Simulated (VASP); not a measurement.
Computed with PBEsol GGA, VASP's PBE PAW potentials (set 64) (plane waves; VASP 6.6.1).

A VASP calculation is set up with these files.

POSCAR:
```
HgS
3.0018040
  0.0000000000   0.9999998794   0.9999998794
  0.9999998794   0.0000000000   0.9999998794
  0.9999998794   0.9999998794   0.0000000000
Hg S
1 1
direct
  0.0000000000   0.0000000000   0.0000000000
  0.2500000000   0.2500000000   0.2500000000
```

### KPOINTS
```
K-points
0
G
11 11 11
0 0 0
```

### INCAR
```
SYSTEM = HgS
PREC = Accurate; ENCUT = 520; LREAL = .FALSE.
LASPH = .TRUE.
EDIFF = 1E-7; NELM = 100; ALGO = Normal
LMAXMIX = 6
ISMEAR = 1; SIGMA = 0.1
GGA = PS
ISIF = 2
LWAVE = .FALSE.; LCHARG = .FALSE.
```

POTCAR, in this order: Hg S (PBE.64 set). Program: vasp_std.

Unless said otherwise, spin-orbit coupling is left out, though it shifts the bands of the heavy elements here.

Q: What does the run give for the energy per atom (σ→0), pressure, band gap (on the k-mesh)?

A: 
The energy per atom (σ→0) is -253.2 kJ/mol of atoms, the band gap (on the k-mesh) is none (metal, semimetal or under 0.01 eV) and the pressure is -3.07 GPa.

**OSZICAR**
```
...
DAV:   8    -0.524877578377E+01    0.35756E-02   -0.17201E-02  1611   0.189E+00    0.215E-01
DAV:   9    -0.524837673456E+01    0.39905E-03   -0.23748E-03  1676   0.803E-01    0.587E-02
DAV:  10    -0.524840031275E+01   -0.23578E-04   -0.21042E-04  1591   0.149E-01    0.671E-02
DAV:  11    -0.524840316823E+01   -0.28555E-05   -0.76701E-06  1761   0.224E-02    0.596E-02
DAV:  12    -0.524841179603E+01   -0.86278E-05   -0.21196E-05  1491   0.608E-02    0.325E-02
DAV:  13    -0.524841015619E+01    0.16398E-05   -0.71981E-06  1626   0.182E-02    0.145E-02
DAV:  14    -0.524841019160E+01   -0.35412E-07   -0.31347E-07  1526   0.502E-03
   1 F= -.52484102E+01 E0= -.52484556E+01  d E =0.136146E-03
```

The compound is HgS in the zinc blende structure, metacinnabar; cinnabar is the stable form. This cell is one point of a volume scan, at 1.06 of the reference volume.
